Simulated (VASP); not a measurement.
Computed with PBE GGA, VASP's PBE PAW potentials (set 64) (plane waves; VASP).

VASP input:

INCAR:
```
SYSTEM=Sn
PREC=Accurate; ENCUT=480; LREAL=.False.
LASPH=.True.
EDIFF=1E-7; NELM=100; ALGO=Normal
LMAXMIX=4
ISMEAR=1; SIGMA=0.1
GGA=PE
ISIF=2
LWAVE=.False.; LCHARG=.False.
```

**KPOINTS**
```
Automatic mesh
0
Gamma
12 12 12
0 0 0
```

File POSCAR:
```
Sn
1
   -2.9631240771     2.9631240771     1.6138802969
    2.9631240771    -2.9631240771     1.6138802969
    2.9631240771     2.9631240771    -1.6138802969
Sn
2
Direct
  0.2500000000   0.7500000000   0.5000000000
  0.9767640760  -0.0232359240   1.0000000000
```

POTCAR, in this order: Sn_d (PBE.64 set). Program: vasp_std.

Output of the run:

### OUTCAR
```
 ion  position               nearest neighbor table
   1  0.250  0.750  0.500-   2 3.05   2 3.05   2 3.09   2 3.09
   2  0.977  0.977  0.000-   1 3.05   1 3.05   1 3.09   1 3.09
  LATTYP: Found a body centered tetragonal cell.
 ALAT       =     5.9262481542
 C/A-ratio  =     0.5446549840
 Subroutine PRICEL returns:
 Original cell was already a primitive cell.
 Subroutine GETGRP returns: Found  8 space group operations
The static configuration has the point symmetry C_2v.
 The point group associated with its full space group is D_2h.
The dynamic configuration has the point symmetry C_2v.
 Subroutine INISYM returns: Found  8 space group operations
 Subroutine IBZKPT returns following result:
 Found    280 irreducible k-points:

 Following reciprocal coordinates:
            Coordinates               Weight
  0.000000  0.000000  0.000000      1.000000
  0.083333  0.000000 -0.000000      4.000000
  0.083333  0.000000 -0.083333      4.000000
  0.166667  0.000000  0.000000      4.000000
  0.166667  0.000000 -0.166667      4.000000
  0.250000  0.000000  0.000000      4.000000
  0.250000  0.000000 -0.250000      4.000000
...
```

**OSZICAR**
```
       N       E                     dE             d eps       ncg     rms          rms(c)
DAV:   1     0.197384655926E+03    0.19738E+03   -0.14503E+04 10086   0.229E+03
DAV:   2     0.999811579562E+01   -0.18739E+03   -0.18540E+03 10088   0.436E+02
DAV:   3    -0.709704500477E+01   -0.17095E+02   -0.16926E+02 11594   0.137E+02
DAV:   4    -0.760843775811E+01   -0.51139E+00   -0.50922E+00 11478   0.260E+01
DAV:   5    -0.762817099625E+01   -0.19733E-01   -0.19724E-01 13544   0.466E+00    0.221E+00
DAV:   6    -0.761426400814E+01    0.13907E-01   -0.34126E-02 13020   0.281E+00    0.123E+00
DAV:   7    -0.761141163908E+01    0.28524E-02   -0.21084E-02 13030   0.217E+00    0.162E-01
DAV:   8    -0.761139295947E+01    0.18680E-04   -0.19589E-03 11596   0.655E-01    0.354E-02
DAV:   9    -0.761140120740E+01   -0.82479E-05   -0.58047E-05 12964   0.799E-02    0.143E-02
DAV:  10    -0.761140010280E+01    0.11046E-05   -0.78736E-06 12308   0.396E-02    0.176E-03
DAV:  11    -0.761140021546E+01   -0.11266E-06   -0.37016E-07  9782   0.853E-03    0.118E-03
DAV:  12    -0.761139993203E+01    0.28343E-06   -0.58062E-08  5522   0.297E-03    0.261E-04
DAV:  13    -0.761139995719E+01   -0.25157E-07   -0.11238E-08  5360   0.155E-03
   1 F= -.76114000E+01 E0= -.76113634E+01  d E =-.109710E-03
```

**OUTCAR**
```
------------------------ aborting loop because EDIFF is reached ----------------------------------------
  FORCE on cell =-STRESS in cart. coord.  units (eV):
  Direction    XX          YY          ZZ          XY          YZ          ZX
  --------------------------------------------------------------------------------------
  Total       -0.1959423      0.2333337      0.0180429      0.0000000      0.0000000      0.0000000
  in kB       -5.5387003      6.5956427      0.5100186      0.0000000      0.0000000      0.0000000
  external PRESSURE =       0.5223203 kB  Pullay stress =       0.0000000 kB
  volume of cell :       56.68
      direct lattice vectors                 reciprocal lattice vectors
    -2.963124077  2.963124077  1.613880297     0.000000000  0.168740825  0.309812321
     2.963124077 -2.963124077  1.613880297     0.168740825  0.000000000  0.309812321
     2.963124077  2.963124077 -1.613880297     0.168740825  0.168740825  0.000000000
 POSITION                                       TOTAL-FORCE (eV/Angst)
 -----------------------------------------------------------------------------------
      2.96312      0.00000      0.80694        -0.000000      0.000000     -0.023373
      0.00000      0.00000      3.15276         0.000000     -0.000000      0.023373
 -----------------------------------------------------------------------------------
    total drift:                                0.000000      0.000000      0.000003
  FREE ENERGIE OF THE ION-ELECTRON SYSTEM (eV)
  ---------------------------------------------------
  free  energy   TOTEN  =        -7.6113999572 eV

  energy  without entropy=       -7.6112902473  energy(sigma->0) =       -7.61136339
```
(Selected blocks of OUTCAR.)

The compound is Sn in the beta structure. This cell was strained or had an atom moved on purpose.
